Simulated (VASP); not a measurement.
Calculation: PBE GGA, VASP's PBE PAW potentials (set 64) (plane waves; VASP).

A VASP calculation is set up with these files.

### POSCAR
```
HfSi2
1
    1.8441770000    -7.3791190000     0.0000000000
    1.8441770000     7.3791190000     0.0000000000
    0.0000000000     0.0000000000     3.6902040000
Hf Si
2 4
Direct
  0.8942600000   0.1057400000   0.2500000000
  0.1057400000   0.8942600000   0.7500000000
  0.2502100000   0.7497900000   0.2500000000
  0.7497900000   0.2502100000   0.7500000000
  0.4471700000   0.5528300000   0.7500000000
  0.5528300000   0.4471700000   0.2500000000
```

KPOINTS_OPT:
```
k-points along high-symmetry lines
5
Line-mode
Reciprocal
  0.000000   0.000000   0.000000 ! GAMMA
 -0.500000   0.500000   0.000000 ! Y

 -0.500000   0.500000   0.000000 ! Y
 -0.265615   0.734385   0.000000 ! C_0

  0.265615   0.265615   0.000000 ! SIGMA_0
  0.000000   0.000000   0.000000 ! GAMMA

  0.000000   0.000000   0.000000 ! GAMMA
  0.000000   0.000000   0.500000 ! Z

  0.000000   0.000000   0.500000 ! Z
  0.265615   0.265615   0.500000 ! A_0

 -0.265615   0.734385   0.500000 ! E_0
 -0.500000   0.500000   0.500000 ! T

 -0.500000   0.500000   0.500000 ! T
 -0.500000   0.500000   0.000000 ! Y

  0.000000   0.000000   0.000000 ! GAMMA
  0.000000   0.500000   0.000000 ! S

  0.000000   0.500000   0.000000 ! S
  0.000000   0.500000   0.500000 ! R

  0.000000   0.500000   0.500000 ! R
  0.000000   0.000000   0.500000 ! Z

  0.000000   0.000000   0.500000 ! Z
 -0.500000   0.500000   0.500000 ! T
```

KPOINTS:
```
K-points
0
gamma
  7 7 7
```

**INCAR**
```
# general
SYSTEM  = HfSi2
PREC    = Accurate
ENCUT   = 300
LREAL   = .FALSE.
LASPH   = .TRUE.

# electronic loop
EDIFF   = 1E-6
NELM    = 100   # most electronic steps
ALGO    = Normal
LMAXMIX = 6   # l cut-off of mixed one-centre charges

# smearing
ISMEAR  = 0   # Gaussian
SIGMA   = 0.136   # width (eV)

# functional
GGA     = PE

# ions
ISIF    = 2   # forces and stress, cell fixed

# output
LWAVE   = .FALSE.
LCHARG  = .FALSE.
```

POTCAR, in this order: Hf_pv Si (PBE.64 set). Program: vasp_std.

At this cut-off the stress carries a Pulay error, which pulls relaxed volumes low. Unless said otherwise, spin-orbit coupling is left out, though it shifts the bands of the heavy elements here.

**Question.** Predict the energy per atom (σ→0), pressure, band gap (over mesh and band path).

**Answer.** 
```
Item                                                                   Value
----------------------------------  ----------------------------------------
energy per atom (σ→0)                                         -7.481 eV/atom
band gap (over mesh and band path)  none (metal, semimetal or under 0.01 eV)
pressure                                                          -28.3 kbar
```

### OSZICAR
```
...
DAV:   8    -0.448876429445E+02    0.48914E-01   -0.30783E-01  3340   0.271E+00    0.117E+00
DAV:   9    -0.448887984850E+02   -0.11555E-02   -0.25383E-02  3526   0.821E-01    0.628E-01
DAV:  10    -0.448882496550E+02    0.54883E-03   -0.34436E-03  3506   0.252E-01    0.347E-01
DAV:  11    -0.448882600140E+02   -0.10359E-04   -0.18177E-04  3494   0.731E-02    0.465E-02
DAV:  12    -0.448882575326E+02    0.24814E-05   -0.10711E-05  3610   0.177E-02    0.101E-02
DAV:  13    -0.448882569692E+02    0.56340E-06   -0.28021E-06  2976   0.935E-03
   1 F= -.44888257E+02 E0= -.44883078E+02  d E =-.103583E-01
       N       E                     dE             ncg
```

The structure comes from a computed database's HfSi2 entry; how it stands against other phases isn't given here. The cell was not relaxed at this level.
